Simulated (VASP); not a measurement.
# A single sheet of SrBr2 in VASP

Wanted: how a single sheet of SrBr2 relaxes, and what it costs to take an electron out.

Main program and level: VASP 6.6.1; r2SCAN; plane waves and PAW (Br, Sr_sv).

## Step 1: The structure

The cell holds 6 atoms: 4 Br and 2 Sr. Its edges and angles: a = 4.300 Å, b = 9.200 Å, c = 18.357 Å, α = 90.0°, β = 90.0°, γ = 90.0°. It derives from SrBr2. 1 sheet cut from a layered arrangement of the crystal. Vacuum lies along c.

Structure file:

```xyz
6
Lattice="4.3000 0.0000 0.0000 0.0000 9.2000 0.0000 0.0000 0.0000 18.3575" Properties=species:S:1:pos:R:3
Br    3.2250    5.6948   10.8575
Br    3.2250    1.4536   10.7319
Br    1.0750    6.0536    7.6256
Br    1.0750    1.0948    7.5000
Sr    1.0750    3.5788    9.8754
Sr    3.2250    8.1788    8.4821
```

## Step 2: Relaxing the slab

All atoms relax at the fixed cell.

The input, INCAR:

```
SYSTEM = SrBr2
PREC = Normal
ENCUT = 300
EDIFF = 1E-05
NELM = 120
ISMEAR = 0
SIGMA = 0.05
LREAL = .FALSE.
ALGO = Normal
METAGGA = R2SCAN
LASPH = .TRUE.
NBANDS = 30
LORBIT = 11
LWAVE = .FALSE.
LCHARG = .FALSE.
KPAR = 2
IBRION = 2
NSW = 40
ISIF = 2
EDIFFG = -0.03
POTIM = 0.4
MAXMIX = 40
IDIPOL = 3
LDIPOL = .TRUE.
DIPOL = 0.5 0.5 0.5
```

The input, POSCAR:

```
SrBr2
1.0
    4.3000000000      0.0000000000      0.0000000000
    0.0000000000      9.2000000000      0.0000000000
    0.0000000000      0.0000000000     18.3574800000
Br Sr
4 2
Direct
    0.7500000000      0.6190000000      0.5914471920
    0.7500000000      0.1580000000      0.5846042050
    0.2500000000      0.6580000000      0.4153957950
    0.2500000000      0.1190000000      0.4085528080
    0.2500000000      0.3890000000      0.5379474740
    0.7500000000      0.8890000000      0.4620525260
```

The input, KPOINTS:

```
Automatic mesh
0
Gamma
6 3 1
0 0 0
```

The projector-augmented-wave data sets are Br and Sr_sv (PBE family, release 64).

Command:

```console
$ mpirun -np 2 vasp_std
```

Output:

```text
[banner, memory and clock lines left out]
running    2 mpi-ranks, on    1 nodes
 distrk:  each k-point on    1 cores,    2 groups
 distr:  one band on    1 cores,    1 groups

 POSCAR found type information on POSCAR BrSr
 POSCAR found :  2 types and       6 ions
|                                                                             |
|               ----> ADVICE to this user running VASP <----                  |
|                                                                             |
|     You enforced a specific xc type in the INCAR file but a different       |
|     [... a line on the potential file left out ...]
|     I HOPE YOU KNOW WHAT YOU ARE DOING!                                     |
|                                                                             |

 LDA part: xc-table for (None), standard interpolation
 POSCAR, INCAR and KPOINTS ok, starting setup
 FFT: planning ... GRIDC
 FFT: planning ... GRID_SOFT
 FFT: planning ... GRID
 WAVECAR not read
 entering main loop
       N       E                     dE             d eps       ncg     rms          rms(c)
DAV:   1     0.216403401899E+03    0.21640E+03   -0.14797E+04   632   0.764E+02
DAV:   2    -0.599157341660E+02   -0.27632E+03   -0.27071E+03   664   0.201E+02
DAV:   3    -0.107138753892E+03   -0.47223E+02   -0.47083E+02   704   0.764E+01
DAV:   4    -0.108969768647E+03   -0.18310E+01   -0.18197E+01   712   0.173E+01
DAV:   5    -0.109055572362E+03   -0.85804E-01   -0.85759E-01   768   0.258E+00    0.129E+01
DAV:   6    -0.964724559469E+02    0.12583E+02   -0.43228E+00   768   0.955E+00    0.786E+00
DAV:   7    -0.963728929006E+02    0.99563E-01   -0.15087E+00   576   0.507E+00    0.335E+00
DAV:   8    -0.964517053041E+02   -0.78812E-01   -0.20324E-01   720   0.218E+00    0.998E-01
DAV:   9    -0.964480359351E+02    0.36694E-02   -0.79384E-02   570   0.983E-01    0.313E-01
DAV:  10    -0.964543350493E+02   -0.62991E-02   -0.50360E-03   712   0.311E-01    0.124E-01
DAV:  11    -0.964587948224E+02   -0.44598E-02   -0.16223E-03   634   0.204E-01    0.497E-02
DAV:  12    -0.964602666466E+02   -0.14718E-02   -0.66889E-04   576   0.114E-01    0.294E-02
DAV:  13    -0.964612731601E+02   -0.10065E-02   -0.34273E-04   512   0.725E-02    0.217E-02
DAV:  14    -0.964616178101E+02   -0.34465E-03   -0.44971E-05   528   0.334E-02    0.980E-03
DAV:  15    -0.964619058288E+02   -0.28802E-03   -0.65927E-05   512   0.353E-02    0.513E-03
DAV:  16    -0.964619580390E+02   -0.52210E-04   -0.13199E-05   432   0.206E-02    0.322E-03
DAV:  17    -0.964619994309E+02   -0.41392E-04   -0.39581E-06   384   0.133E-02    0.182E-03
DAV:  18    -0.964620618167E+02   -0.62386E-04   -0.10542E-05   376   0.190E-02    0.132E-03
DAV:  19    -0.964620809947E+02   -0.19178E-04   -0.22962E-06   384   0.976E-03    0.885E-04
DAV:  20    -0.964620926097E+02   -0.11615E-04   -0.25794E-06   348   0.100E-02    0.650E-04
DAV:  21    -0.964620974571E+02   -0.48474E-05   -0.54292E-07   384   0.439E-03
   1 F= -.96462097E+02 E0= -.96462097E+02  d E =-.964621E+02
 curvature:   0.00 expect dE= 0.000E+00 dE for cont linesearch  0.000E+00
 trial: gam= 0.00000 g(F)=  0.207E-01 g(S)=  0.000E+00 ort = 0.000E+00 (trialstep = 0.100E+01)
 search vector abs. value=  0.207E-01
 bond charge predicted
       N       E                     dE             d eps       ncg     rms          rms(c)
DAV:   1    -0.964731920574E+02   -0.11099E-01   -0.12400E+00   492   0.474E+00    0.507E-01
DAV:   2    -0.964816465018E+02   -0.84544E-02   -0.59563E-02   528   0.107E+00    0.432E-01
DAV:   3    -0.964812984099E+02    0.34809E-03   -0.50974E-03   594   0.354E-01    0.166E-01
DAV:   4    -0.964818916629E+02   -0.59325E-03   -0.12858E-03   564   0.166E-01    0.614E-02
DAV:   5    -0.964818030149E+02    0.88648E-04   -0.24601E-04   452   0.821E-02    0.453E-02
DAV:   6    -0.964817703655E+02    0.32649E-04   -0.23691E-04   440   0.931E-02    0.315E-02
DAV:   7    -0.964819678633E+02   -0.19750E-03   -0.14712E-04   470   0.550E-02    0.292E-02
DAV:   8    -0.964819314688E+02    0.36394E-04   -0.29342E-05   464   0.344E-02    0.963E-03
DAV:   9    -0.964819891883E+02   -0.57720E-04   -0.17901E-05   392   0.239E-02    0.704E-03
DAV:  10    -0.964819725221E+02    0.16666E-04   -0.42244E-06   366   0.148E-02    0.475E-03
DAV:  11    -0.964819878274E+02   -0.15305E-04   -0.13149E-06   324   0.891E-03    0.241E-03
DAV:  12    -0.964819990606E+02   -0.11233E-04   -0.30961E-06   318   0.126E-02    0.309E-03
DAV:  13    -0.964819959135E+02    0.31471E-05   -0.11372E-06   336   0.749E-03
   2 F= -.96481996E+02 E0= -.96481996E+02  d E =-.198985E-01
[... from here on, the cycles between the ionic steps are left out ...]
   3 F= -.96531569E+02 E0= -.96531569E+02  d E =-.694719E-01
   4 F= -.96575461E+02 E0= -.96575461E+02  d E =-.113364E+00
   5 F= -.96575559E+02 E0= -.96575559E+02  d E =-.113461E+00
   6 F= -.96585458E+02 E0= -.96585458E+02  d E =-.989894E-02
   7 F= -.96604343E+02 E0= -.96604343E+02  d E =-.287845E-01
   8 F= -.96591515E+02 E0= -.96591515E+02  d E =-.159559E-01
   9 F= -.96607420E+02 E0= -.96607420E+02  d E =-.318614E-01
  10 F= -.96615600E+02 E0= -.96615600E+02  d E =-.817941E-02
  11 F= -.96615984E+02 E0= -.96615984E+02  d E =-.856343E-02
  12 F= -.96615987E+02 E0= -.96615987E+02  d E =-.856714E-02
 curvature:  -6.72 expect dE=-0.948E-03 dE for cont linesearch -0.146E-06
 trial: gam=-0.00725 g(F)=  0.141E-03 g(S)=  0.000E+00 ort = 0.966E-05 (trialstep = 0.605E+01)
 search vector abs. value=  0.141E-03
 bond charge predicted
       N       E                     dE             d eps       ncg     rms          rms(c)
DAV:   1    -0.966142594679E+02    0.17237E-02   -0.31601E-01   480   0.263E+00    0.227E-01
DAV:   2    -0.966156843843E+02   -0.14249E-02   -0.14753E-02   522   0.629E-01    0.176E-01
DAV:   3    -0.966164793634E+02   -0.79498E-03   -0.10303E-03   598   0.239E-01    0.768E-02
DAV:   4    -0.966165736121E+02   -0.94249E-04   -0.70355E-04   488   0.106E-01    0.429E-02
DAV:   5    -0.966165623169E+02    0.11295E-04   -0.63835E-05   504   0.424E-02    0.280E-02
DAV:   6    -0.966165263380E+02    0.35979E-04   -0.77318E-05   546   0.595E-02    0.163E-02
DAV:   7    -0.966165911474E+02   -0.64809E-04   -0.21930E-05   426   0.356E-02    0.811E-03
DAV:   8    -0.966166051860E+02   -0.14039E-04   -0.74496E-06   384   0.162E-02    0.556E-03
DAV:   9    -0.966166211628E+02   -0.15977E-04   -0.28602E-06   324   0.176E-02    0.362E-03
DAV:  10    -0.966166366678E+02   -0.15505E-04   -0.36135E-06   360   0.126E-02    0.301E-03
DAV:  11    -0.966166466291E+02   -0.99612E-05   -0.23721E-06   366   0.105E-02
  13 F= -.96616647E+02 E0= -.96616647E+02  d E =-.659218E-03
 trial-energy change:   -0.000659  1 .order   -0.000647   -0.000853   -0.000440
 step:  12.5149(harm= 12.5149)  dis= 0.01900  next Energy=   -96.616869 (dE=-0.881E-03)
 reached required accuracy - stopping structural energy minimisation
```

Elapsed: 8 min, on 2 MPI ranks of Intel Xeon 6975P-C (Granite Rapids), shared host; peak memory 0.55 GiB; 16 min of CPU time.

The logs omit lines about the potential files and the build; timing stands in the text.

Parts of OUTCAR (step 2):

```text
ion  position               nearest neighbor table
   1  0.750  0.619  0.591-   5 3.17   5 3.17   6 3.44
   2  0.750  0.158  0.585-   5 3.14   5 3.14   6 3.34
   3  0.250  0.658  0.415-   6 3.14   6 3.14   5 3.34
   4  0.250  0.119  0.409-   6 3.17   6 3.17   5 3.44
   5  0.250  0.389  0.538-   2 3.14   2 3.14   1 3.17   1 3.17   3 3.34   4 3.44
   6  0.750  0.889  0.462-   3 3.14   3 3.14   4 3.17   4 3.17   2 3.34   1 3.44

  LATTYP: Found a simple orthorhombic cell.
 ALAT       =     4.3000000000
 B/A-ratio  =     2.1395348837
 C/A-ratio  =     4.2691813953

 Subroutine GETGRP returns: Found  4 space group operations
 (whereof  1 operations were pure point group operations)

The static configuration has the point symmetry C_1 .
 The point group associated with its full space group is C_2v.

 Found      8 irreducible k-points:

   k-points           NKPTS =      8   k-points in BZ     NKDIM =      8   number of bands    NBANDS=     30

   dimension x,y,z NGX =    18 NGY =   40 NGZ =   80
   dimension x,y,z NGXF=    36 NGYF=   80 NGZF=  160

   ENCUT  =  300.0 eV  22.05 Ry    4.70 a.u.   6.07 12.99 25.93*2*pi/ulx,y,z

   NELECT =      48.0000    total number of electrons

 k-points in reciprocal lattice and weights: Automatic mesh
   0.00000000  0.00000000  0.00000000       0.056
   0.16666667  0.00000000  0.00000000       0.111
   0.33333333  0.00000000  0.00000000       0.111
   0.50000000  0.00000000  0.00000000       0.056
   0.00000000  0.33333333  0.00000000       0.111
   0.16666667  0.33333333  0.00000000       0.222
   0.33333333  0.33333333  0.00000000       0.222
   0.50000000  0.33333333  0.00000000       0.111

 dipolmoment           0.000000      0.000000      0.000000 electrons x Angstroem

 average (electrostatic) potential at core
       1 -73.2807       2 -73.3112       3 -73.3112       4 -73.2807       5 -49.5073
       6 -49.5073

 E-fermi :  -4.9771

 k-point     1 :       0.0000    0.0000    0.0000
  band No.  band energies     occupation
    ...
     20      -5.9503      2.00000
     21      -5.6663      2.00000
     22      -5.6329      2.00000
     23      -5.6323      2.00000
     24      -5.3408      2.00000
     25      -0.7817      0.00000
     26       0.1882      0.00000
     27       0.4619      0.00000
     28       0.8002      0.00000
     29       1.1492      0.00000
    ...

 k-point     2 :       0.1667    0.0000    0.0000
  band No.  band energies     occupation
    ...
     20      -5.9759      2.00000
     21      -5.8330      2.00000
     22      -5.8012      2.00000
     23      -5.5350      2.00000
     24      -5.3141      2.00000
     25      -0.4475      0.00000
     26       0.1257      0.00000
     27       0.6980      0.00000
     28       0.7160      0.00000
     29       1.3073      0.00000
    ...

 k-point     3 :       0.3333    0.0000    0.0000
  band No.  band energies     occupation
    ...
     20      -6.0296      2.00000
     21      -5.9699      2.00000
     22      -5.8803      2.00000
     23      -5.5463      2.00000
     24      -5.4252      2.00000
     25      -0.1364      0.00000
     26       0.3038      0.00000
     27       0.7183      0.00000
     28       0.9894      0.00000
     29       1.5389      0.00000
    ...

  Total        1.1651404     -6.4211985     -0.1091696      0.0000000      0.0000000      0.0000000
  in kB        2.5705112    -14.1663293     -0.2408480      0.0000000      0.0000000      0.0000000
  external PRESSURE =      -3.9455554 kB  Pullay stress =       0.0000000 kB

  energy-cutoff  :      300.00
  volume of cell :      726.22
      direct lattice vectors                 reciprocal lattice vectors
     4.300000000  0.000000000  0.000000000     0.232558140  0.000000000  0.000000000
     0.000000000  9.200000000  0.000000000     0.000000000  0.108695652  0.000000000
     0.000000000  0.000000000 18.357480000     0.000000000  0.000000000  0.054473708

 POSITION                                       TOTAL-FORCE (eV/Angst)
 -----------------------------------------------------------------------------------
      3.22500      5.53255     10.70987         0.000000      0.006167     -0.022282
      3.22500      1.60997     10.67358         0.000000      0.000395      0.009764
      1.07500      6.20997      7.68390         0.000000      0.000395     -0.009764
      1.07500      0.93255      7.64761         0.000000      0.006167      0.022282
      1.07500      3.58467      9.65646        -0.000000     -0.006562      0.004495
      3.22500      8.18467      8.70102        -0.000000     -0.006562     -0.004495
 -----------------------------------------------------------------------------------
    total drift:                                0.000000     -0.008384     -0.000012

  FREE ENERGIE OF THE ION-ELECTRON SYSTEM (eV)
  ---------------------------------------------------
  free  energy   TOTEN  =       -96.6166466291 eV

  energy  without entropy=      -96.6166466291  energy(sigma->0) =      -96.61664663

 reached required accuracy - stopping structural energy minimisation

 vacuum level on the upper side and lower side of the slab         1.961         1.961

 total charge
# of ion       s       p       d       tot
------------------------------------------
    1        1.596   3.322   0.004   4.922
    2        1.596   3.324   0.004   4.924
    3        1.596   3.324   0.004   4.924
    4        1.596   3.322   0.004   4.922
    5        1.997   5.845   0.140   7.982
    6        1.997   5.845   0.140   7.982
--------------------------------------------------
tot         10.378  24.982   0.296  35.655

[... 3 further parts left out ...]
```

The gap is read on the k-mesh alone, so it is an upper bound where the band edges lie off the mesh. The PAW data sets were made with PBE, which is usual practice but a small mismatch for other functionals. The run keeps the 4 symmetry operations of its start, so it cannot find a distortion of lower symmetry.

Step by step:

```
step  energy less that of the first step (eV)  largest force (eV/Å)
   1                                   0.0000                0.4207
   2                                  -0.0199                0.3845
   3                                  -0.0695                0.2698
   4                                  -0.1134                0.1982
   5                                  -0.1135                0.2091
   6                                  -0.1234                0.1788
   7                                  -0.1422                0.1220
   8                                  -0.1294                0.2186
   9                                  -0.1453                0.1282
  10                                  -0.1535                0.0420
  11                                  -0.1539                0.0393
  12                                  -0.1539                0.0398
  13                                  -0.1546                0.0231
```

The atoms that moved most (Å):

```
atom     dx      dy      dz  length
 Br4  0.000  -0.162   0.148   0.219
 Br1  0.000  -0.162  -0.148   0.219
 Sr6  0.000   0.006   0.219   0.219
 Sr5  0.000   0.006  -0.219   0.219
 Br2  0.000   0.156  -0.058   0.167
 Br3  0.000   0.156   0.058   0.167
```

Final coordinates:

```cif
data_structure
_symmetry_space_group_name_H-M 'P 1'
_symmetry_Int_Tables_number 1
_cell_length_a 4.3000
_cell_length_b 9.2000
_cell_length_c 18.3575
_cell_angle_alpha 90.000
_cell_angle_beta 90.000
_cell_angle_gamma 90.000
_cell_volume 726.22
loop_
_atom_site_label
_atom_site_type_symbol
_atom_site_fract_x
_atom_site_fract_y
_atom_site_fract_z
_atom_site_occupancy
Br1 Br 0.75000 0.60136 0.58341 1
Br2 Br 0.75000 0.17500 0.58143 1
Br3 Br 0.25000 0.67500 0.41857 1
Br4 Br 0.25000 0.10136 0.41659 1
Sr5 Sr 0.25000 0.38964 0.52602 1
Sr6 Sr 0.75000 0.88964 0.47398 1
```

This step gave:

| Quantity | Value |
| --- | --- |
| electronic cycles | 137 |
| electrons | 48 |
| free energy (TOTEN) | -96.6166 eV |
| Fermi energy | -4.977 eV |
| labelled metallic, from the levels on this mesh | no |
| dipole moment | 0, 0, 0 e·Å |
| gap on the k-mesh | 4.532 eV |
| least direct gap on the k-mesh | 4.559 eV |

The run ended after 13 ionic steps, 0.155 eV below its first step, once the forces on the free atoms met EDIFFG = -0.03.

Only the dipole across the slab is computed (IDIPOL = 3); zeros along the plane are no results.

(Continued in part 2 of 3.)

[Lines on the potential files, build, host, timing and source positions are cut from VASP's logs without a mark.]

[Logs are printed without paths, hosts, clocks, repeated set-up lines and the standing remarks that a program may print on its own settings, such as how far it seeks lower states.]

[Hosts, paths, dates, database ids (printed as entryN), source tags and the programs' standing remarks are cut or masked in the printed files.]

[In band tables of VASP the shares of atoms and orbitals are scaled to a sum of 1 inside the atoms' spheres.]

[Runs that stopped without an error message from VASP are left out.]
